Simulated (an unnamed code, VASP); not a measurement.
**CrSeS (2H-CrSSe, 1 layer): VASP beside the unnamed code**

Aim: how closely do two programs agree when they are given the same cell, functional and k mesh? The structure shown is the end of the unnamed-code relaxation below.

Program: the unnamed code. Level of theory: plane waves, with VASP 6.6.1 beside it; PBE. Results are calculated unless marked as measured.

### Step 1. The starting structure

The cell holds 3 atoms: 1 Se, 1 Cr and 1 S. Its edges and angles: a = 3.127 Å, b = 3.127 Å, c = 20.148 Å, α = 90.0°, β = 90.0°, γ = 120.0°. Vacuum lies along c.

### Step 2. The unnamed code: relaxation, PBE

The unnamed code runs on its default PAW (the set named soft_2) files.

This run makes the geometry at which the two programs are then compared.

input.yaml

```yaml
crystal:
  lattice:
    - [3.125, 0.0, 0.0]
    - [-1.5625, 2.7063293868, 0.0]
    - [0.0, 0.0, 20.1484613491]
  atoms:
    - { symbol: Se, position: [0.3333333333, 0.6666666667, 0.4218684421] }
    - { symbol: Cr, position: [0.0, 0.0, 0.5056654945] }
    - { symbol: S, position: [0.3333333333, 0.6666666667, 0.5781315579] }
kpoints:
  mp_grid: { grid: [12, 12, 1] }
hamiltonian:
  xc: pbe
scf:
  occupations: { method: fermi_dirac, width: 0.05 }
  convergence: { dr2_threshold: 1.0e-08 }
efield:
  axis: 3
  dipole_correction: true
  ramp_position: 0.97
  ramp_width: 0.04
relax:
  f_tol: 0.01
  cell: { fix: [c, alpha, beta] }
output:
  write_potential: true
  write_density: true
  volumetric_format: npy
```

Command:

```bash
$ dft run input.yaml --threads 4 --pin off --max-ram 8192MiB --backend cpu --events-out ev --progress --plain --runs-dir out
```

Numbers of over 12 decimals in the logs are rounded to 6 here.

The program printed:

```text
Warning: relax.cell: scf.convergence.dr2_threshold = 1e-8 eV is looser than the 3e-10 eV advised for a relaxation that steers and ends on the stress (1e-10 eV for each atom of the cell: 3). What an SCF threshold leaves in a stress goes as its square root, and in the free energy as the threshold itself, and one threshold admits the most on a small cell: [figures from the program's tests cut] Set scf.convergence.dr2_threshold to 3e-10 eV or tighter. The threshold is an SCF's pass mark: one that does not reach it within its budget of iterations ends unconverged, or closes short of it on a stop that the run arms, and scf.convergence.dr2_threshold's page says what that costs each kind of run
Engine: dft, aarch64-unknown-linux-gnu
Pseudopotentials: kind: paw
Pseudopotential: Se, paw, valence charge 16, recommended cutoff 420 eV (normal), Se.paw
Pseudopotential: Cr, paw, valence charge 14, recommended cutoff 420 eV (normal), Cr.paw
Pseudopotential: S, paw, valence charge 6, recommended cutoff 420 eV (normal), S.paw
Functional definition: PBE
  parameter kappa = 0.804
  parameter beta = 0.066725
  exchange = pbe_x(kappa = kappa, mu = beta*pi^2/3)
  correlation = pbe_c(beta = beta)
Crystal: 3 atoms, lattice volume = 170.401 Å³
Basis set: ecut = 420 eV, 3307 PW (Γ), exchange–correlation on 48×48×270 points (8 copies of the dense FFT grid, shifted against one another)
Bands: 22, of which v1, the nominal top of the filled ones, is band 18 counted from 1 (17 counted from 0)
Symmetry: 6 space group operations
Space group: P3m1 (ITA 156), of the structure as read, at distance tolerance 5.5e-5 Å
k-points: 19 of 144 (time reversal used)
Non-local potential: Se, projectors of the file, l = 0: 2, l = 1: 2, l = 2: 3, l = 3: 1
Non-local potential: Cr, projectors of the file, l = 0: 3, l = 1: 2, l = 2: 3, l = 3: 1
Non-local potential: S, projectors of the file, l = 0: 2, l = 1: 2, l = 2: 2
PAW form: soft (Blöchl's): semilocal exchange-correlation on the pseudo side does not see the compensation charge
PAW one-centre angular grid: Se, 590 points (default); XC on 64 Gauss nodes
PAW one-centre angular grid: Cr, 590 points (default); XC on 64 Gauss nodes
PAW one-centre angular grid: S, 110 points (default); XC on 64 Gauss nodes
Initial density: superposition of atomic densities (neutral atoms: chi_scale 0, normalization atom), corrected by the library's trained network
Initial wavefunctions: pseudopotential atomic-orbital guess
Functional: x = pbe(κ = 0.804, μ = 0.219515), c = pbe(β = 0.066725)
SCF iter   1: F=—  HF=-9750.557101 eV  |F-HF|=—  |Δ(HF+E_count)|=         —  Δρ=4.43e-3  dr2=1.59e-1  ethr=1.77e-3  p=-0.063 e·Å  D=-6.66e-2 V/Å  ΔV_dip=1.34 eV  dr2_dipole=3.69e-2  V_vac-E_F(+/−)=5.54/4.20 eV  ⟨swp⟩=8.8  Hψ=2268  notcnv=0
efield: sawtooth ramp at fractional position 0.9700 (set: `efield.ramp_position`, or a place that a band, a saddle search or an elastic batch's reference lends), width 0.0400; the density the first Hamiltonian is built on has a dipole p = -0.063 e·Å; the dipole correction subtracts the counter field D = -6.66e-2 V/Å, which shifts the + side's vacuum level by +1.34 eV against the − side's; the planar-averaged density in the ramp window peaks in size at 2.9e-5 e/Å³
preconditioner: auto → none  [insulator: Δε(μ)=0.917 eV  Ē_g=6.882 eV  σ=0.050 eV  W_gap=1.00  n_scr=12 (ndim 8)  ℏωp=12.1 eV  f_vac=0.666  D(μ)=0.00/eV (n_scr^D=0)  ε∞_Penn≈4.1]
SCF iter   2: F=—  HF=-9751.036778 eV  |F-HF|=—  |Δ(HF+E_count)|=   4.80e-1  Δρ=2.56e-2  dr2=6.04e0  ethr=4.42e-4  p=0.069 e·Å  D=7.34e-2 V/Å  ΔV_dip=-1.48 eV  dr2_dipole=1.31e0  V_vac-E_F(+/−)=4.69/6.17 eV  ⟨swp⟩=4.5  Hψ=1073  notcnv=0  recentre
SCF iter   3: F=—  HF=-9750.546780 eV  |F-HF|=—  |Δ(HF+E_count)|=   4.90e-1  Δρ=3.11e-3  dr2=2.28e-2  ethr=4.42e-4  p=-0.047 e·Å  D=-4.98e-2 V/Å  ΔV_dip=1.00 eV  dr2_dipole=1.43e-3  V_vac-E_F(+/−)=5.42/4.42 eV  ⟨swp⟩=3.8  Hψ=818  notcnv=0
SCF iter   4: F=—  HF=-9750.546718 eV  |F-HF|=—  |Δ(HF+E_count)|=   6.14e-5  Δρ=1.82e-3  dr2=6.63e-3  ethr=6.33e-5  p=-0.046 e·Å  D=-4.84e-2 V/Å  ΔV_dip=0.98 eV  dr2_dipole=4.38e-4  V_vac-E_F(+/−)=5.51/4.53 eV  ⟨swp⟩=2.0  Hψ=657  notcnv=0
SCF iter   5: F=—  HF=-9750.547610 eV  |F-HF|=—  |Δ(HF+E_count)|=   8.92e-4  Δρ=7.95e-4  dr2=8.03e-4  ethr=1.84e-5  p=-0.043 e·Å  D=-4.53e-2 V/Å  ΔV_dip=0.91 eV  dr2_dipole=1.14e-6  V_vac-E_F(+/−)=5.48/4.57 eV  ⟨swp⟩=1.4  Hψ=439  notcnv=0
SCF iter   6: F=—  HF=-9750.548062 eV  |F-HF|=—  |Δ(HF+E_count)|=   4.52e-4  Δρ=2.82e-4  dr2=7.63e-5  ethr=2.23e-6  p=-0.042 e·Å  D=-4.42e-2 V/Å  ΔV_dip=0.89 eV  dr2_dipole=3.59e-8  V_vac-E_F(+/−)=5.48/4.58 eV  ⟨swp⟩=2.0  Hψ=542  notcnv=0
[...]
SCF 6 converged in 6 iterations: F = -9750.595184 eV  dr2 = 1.97e-9
relax step   6: F+E_penalty+E_count = -9750.59518415 eV  Δ(F+E_penalty+E_count) = -6.060e-6 eV  max|allowed force component| = 1.613e-4 eV/Å  Δτ_max = 0.0005 Å  P = -0.001 GPa  Ω = 170.573 Å³  energy of the carried Pulay correction = -7.788e-6 eV  fix = [c, alpha, beta]  reactions: c -0.001 GPa  (6 SCF iters, accepted)
Initial wavefunctions: pseudopotential atomic-orbital guess (no wavefunctions were taken with the density)
iter 1 solved again at ethr=8.99e-7 eV; its pass at ethr=3.10e-3 eV (dr2=3.24e-4 eV) is discarded
SCF iter   1: F=—  HF=-9750.594076 eV  |F-HF|=—  |Δ(HF+E_count)|=         —  Δρ=8.06e-5  dr2=2.39e-7  ethr=8.99e-7  p=-0.039 e·Å  D=-4.16e-2 V/Å  ΔV_dip=0.84 eV  dr2_dipole=1.90e-11  V_vac-E_F(+/−)=5.54/4.70 eV  ⟨swp⟩=3.9  Hψ=3486  notcnv=0
efield: sawtooth ramp at fractional position 0.9700 (set: `efield.ramp_position`, or a place that a band, a saddle search or an elastic batch's reference lends), width 0.0400; the density the first Hamiltonian is built on has a dipole p = -0.039 e·Å; the dipole correction subtracts the counter field D = -4.16e-2 V/Å, which shifts the + side's vacuum level by +0.84 eV against the − side's; the planar-averaged density in the ramp window peaks in size at 6.8e-6 e/Å³
eigensolver tolerance schedule: the retry pair's looser diagonalisation over-reported the residual by 1349.75 of it (diagonalisation noise at 0.64 of the residual, at the tolerance the schedule requests for it); recorded, not acted on — ethr = c·dr2/N_el stays at c = 1.0e-1
SCF iter   2: F=—  HF=-9750.594765 eV  |F-HF|=—  |Δ(HF+E_count)|=   6.89e-4  Δρ=4.12e-5  dr2=2.80e-7  ethr=6.65e-10  p=-0.039 e·Å  D=-4.16e-2 V/Å  ΔV_dip=0.84 eV  dr2_dipole=5.13e-10  V_vac-E_F(+/−)=5.54/4.70 eV  ⟨swp⟩=3.5  Hψ=945  notcnv=0
SCF iter   3: F=—  HF=-9750.595015 eV  |F-HF|=—  |Δ(HF+E_count)|=   2.51e-4  Δρ=4.58e-5  dr2=4.73e-6  ethr=6.65e-10  p=-0.039 e·Å  D=-4.16e-2 V/Å  ΔV_dip=0.84 eV  dr2_dipole=3.40e-8  V_vac-E_F(+/−)=5.54/4.70 eV  ⟨swp⟩=2.8  Hψ=722  notcnv=0  recentre
SCF iter   4: F=—  HF=-9750.595182 eV  |F-HF|=—  |Δ(HF+E_count)|=   1.67e-4  Δρ=2.99e-6  dr2=3.28e-8  ethr=6.65e-10  p=-0.039 e·Å  D=-4.16e-2 V/Å  ΔV_dip=0.84 eV  dr2_dipole=7.80e-9  V_vac-E_F(+/−)=5.54/4.70 eV  ⟨swp⟩=3.3  Hψ=753  notcnv=0
SCF iter   5: F=—  HF=-9750.595187 eV  |F-HF|=—  |Δ(HF+E_count)|=   5.11e-6  Δρ=1.74e-6  dr2=1.33e-8  ethr=9.11e-11  p=-0.039 e·Å  D=-4.16e-2 V/Å  ΔV_dip=0.84 eV  dr2_dipole=3.09e-9  V_vac-E_F(+/−)=5.54/4.70 eV  ⟨swp⟩=2.1  Hψ=533  notcnv=0
SCF iter   6: F=-9750.595190 eV  HF=-9750.595190 eV  |F-HF|=8.69e-7  |Δ(HF+E_count)|=   2.30e-6  Δρ=7.84e-7  dr2=1.34e-9  ethr=2.78e-11  p=-0.039 e·Å  D=-4.16e-2 V/Å  ΔV_dip=0.84 eV  dr2_dipole=2.44e-10  V_vac-E_F(+/−)=5.54/4.70 eV  ⟨swp⟩=9.9  Hψ=2524  notcnv=0
SCF 7 converged in 6 iterations: F = -9750.595190 eV  dr2 = 1.34e-9
relax step   7: F+E_penalty+E_count = -9750.59519046 eV  Δ(F+E_penalty+E_count) = -6.315e-6 eV  max|allowed force component| = 1.855e-4 eV/Å  Δτ_max = 0.0000 Å  P = +0.000 GPa  Ω = 170.573 Å³  fix = [c, alpha, beta]  reactions: c -0.000 GPa  stress off target by 1.54e-4 GPa on what of the cell is left free  SCF on the basis re-selected at this cell (its energy is not comparable with the rows above)  (6 SCF iters)
basis re-selected at this cell: Δ(F+E_penalty+E_count) = -6.315e-6 eV, ΔP = +0.001 GPa vs the last step (what re-selecting the basis moved, of the pressure what is left beyond the Pulay correction that the steps carried, after the strain that the cell walked since its last selection, with what the two solves' SCF thresholds leave and, on support functions, any second-order correction that the steps lacked; it is no m [...]
WARN: The input density's exchange-correlation potential varies sharply where the density is thin. Do not read a vacuum level from v_tot or v_xc, or from such a field of the output density. On a cell that repeats whose density bears no net charge and no dipole along the vacuum's axis use v_es (v_loc + v_h of the components); under efield.dipole_correction with no amplitude use v_es + v_field, which holds any external [...]
SCF converged after 6 iterations
Free energy (F): -9750.595190 eV
Harris-Foulkes:  -9750.595190 eV  (|F-HF|=8.69e-7)
Internal energy: -9750.595172 eV  (E = F + TS)
E sigma→0 (E₀):  -9750.595181 eV
Entropy (-TS):   -0.000019 eV (-0.006 meV/atom)
Fermi energy:    -0.195473 eV
Dipole field:    D = -0.041600 V/Å  (p = -0.039214 e·Å, saw-weighted, corrected)
Work function:   Φ+ = 5.5379 eV   Φ− = 4.6997 eV
Levels:          The Fermi level and band energies are counted from a zero that moves with the ramp; work functions are not
--- Per-component energies (eV) ---
  E_band       = -988.171831
  E_kinetic    = 569.744072
  E_local      = -32935.302019  (includes V_loc(G=0)·N_el)
  E_nonlocal   = -488.342111
  E_hartree    = 16128.078372
  E_xc         = -341.680850
  E_vxc        = -364.739586  (∫ρ·V_xc dr)
  E_paw        = -3706.542142  (= ΣΔE_a)
  E_vpaw       = -25.423879  (= ΣTr[D̂ρ^β])
  E_aug_tail   = -0.000213  (compensation charges beyond the density's cutoff)
  E_efield     = 0.000816  (sawtooth field / dipole correction)
  E_vefield    = -0.264321  (∫n·V_field dr)
  E_ewald      = 11023.448903
  E_smearing   = -0.000019  (= −TS)
  E_closure    = -0.000000  (closes the sum)
  Σ components = -9750.595190   (vs F -9750.595190, Δ=0.00e0)
--- Forces (eV/Å), atoms counted from 1 ---
  atom   1  Se     0.00000000    -0.00000000     0.00018212
  atom   2  Cr     0.00000000     0.00000000    -0.00014245
  atom   3  S      0.00000000     0.00000000    -0.00004985
  max |Σ_I F_I| component: 1.02e-5 eV/Å
--- Stress (GPa, compression-positive) ---
        0.000154       0.000000       0.000000
        0.000000       0.000154       0.000000
        0.000000       0.000000      -0.000133
  P = ⅓ Tr σ = 0.0001 GPa (0.001 kbar)
--- Band table (eV; the first three rows and the last of 19) ---
  k-point 0: bands = [... 14 lower, -2.5801, -1.5471, -1.5471, -0.6356, 2.0744, 2.0744, 2.4676, 2.4676]
  k-point 1: bands = [... 14 lower, -2.5386, -1.6517, -1.5991, -0.6548, 1.7961, 1.9536, 2.0596, 2.3618]
  k-point 2: bands = [... 14 lower, -2.4724, -1.8539, -1.7924, -0.7877, 1.1212, 1.4363, 1.7355, 2.3834]
  k-point 18: bands = [... 14 lower, -4.0449, -4.0425, -2.2943, -0.6580, 0.1951, 1.2515, 1.3748, 2.7548]
--- Relaxed structure (6 steps of the walk, 6 accepted, 1 SCFs on fresh bases) ---
  F+E_penalty+E_count = -9750.59519046 eV   max|allowed force component| = 1.855e-4 eV/Å   (the final SCF, on the basis selected at the relaxed cell)
  cell:  # Å, volume = 170.5729 Å³
    - [3.126575, 0, 0]
    - [-1.563287, 2.707693, 0]
    - [0, 0, 20.1484613491]
  atoms:
    - { symbol: Se, position: [0.333333, 0.666667, 0.424897] }
    - { symbol: Cr, position: [-4.995253484114887e-19, -3.700743415524894e-17, 0.504968] }
    - { symbol: S, position: [0.333333, 0.666667, 0.575801] }
```

It took 14 s on 4 threads of Arm Neoverse V1, shared host; peak memory 0.49 GiB.

(Part 1 of 2 ends here.)

[Lines on the potential files, build, host, timing and source positions are cut from VASP's logs without a mark.]

[Logs are printed without paths, hosts, clocks, repeated set-up lines and the standing remarks that a program may print on its own settings, such as how far it seeks lower states.]

[Hosts, paths, dates, database ids (printed as entryN), source tags and the programs' standing remarks are cut or masked in the printed files.]

[VASP runs that did not converge can be left out without a line of their own.]
